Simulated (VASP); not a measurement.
Computed with PBEsol GGA, VASP's PBE PAW potentials (set 64) (plane waves; VASP 6.6.1).

VASP input:

POSCAR:
```
GaSb
1
    0.0000000000     2.7734881478     2.7734881478
    2.7734881478     0.0000000000     2.7734881478
    2.7734881478     2.7734881478     0.0000000000
Ga Sb
1 1
Direct
  0.0000000000   0.0000000000   0.0000000000
  0.2500000000   0.2500000000   0.2500000000
```

**INCAR**
```
SYSTEM=GaSb
PREC=Accurate; ENCUT=500; LREAL=F
LASPH=T
EDIFF=1E-6; NELM=100; ALGO=Normal
LMAXMIX=4
ISMEAR=0; SIGMA=0.05
GGA=PS
IBRION=2; NSW=40; ISIF=3
EDIFFG=-0.02; PSTRESS=450
LWAVE=F; LCHARG=F
```

### KPOINTS
```
Automatic mesh
0
Gamma
8 8 8
0 0 0
```

POTCAR, in this order: Ga_d Sb (PBE.64 set). Program: vasp_std.

Energy and stress use the plane-wave basis of the starting cell. Unless said otherwise, spin-orbit coupling is left out, though it shifts the bands of the heavy elements here.

### Question
Predict the energy per atom (σ→0), volume per atom, band gap (on the k-mesh).

### Answer

The energy per atom (σ→0) comes out as -3.194 eV/atom, the band gap (on the k-mesh) is none (metal, semimetal or under 0.01 eV) and the volume per atom comes out as 19.76 Å³/atom.

File OSZICAR:
```
...
   6 F= 0.47097295E+01 E0= 0.47099468E+01  d E =0.174281E-03
       N       E                     dE             d eps       ncg     rms          rms(c)
DAV:   1    -0.638884857513E+01    0.26138E-01   -0.11903E-02  1004   0.245E+00    0.180E-01
DAV:   2    -0.638808734501E+01    0.76123E-03   -0.14656E-03   964   0.105E+00    0.800E-02
DAV:   3    -0.638791430363E+01    0.17304E-03   -0.15137E-04  1009   0.282E-01    0.206E-02
DAV:   4    -0.638789268234E+01    0.21621E-04   -0.23808E-05   971   0.764E-02    0.536E-03
DAV:   5    -0.638789200489E+01    0.67745E-06   -0.73343E-07   417   0.146E-02
   7 F= 0.47095483E+01 E0= 0.47097718E+01  d E =-.687868E-05
```

The compound is GaSb in the zinc blende structure. This run relaxes it under an external pressure of 45 GPa, where the structure is hypothetical: real GaSb turns into denser metallic phases at far lower pressure. F and E0 in OSZICAR include the pressure-volume term, which the energy per atom leaves out. Symmetry was kept, so distortions that lower it aren't found.
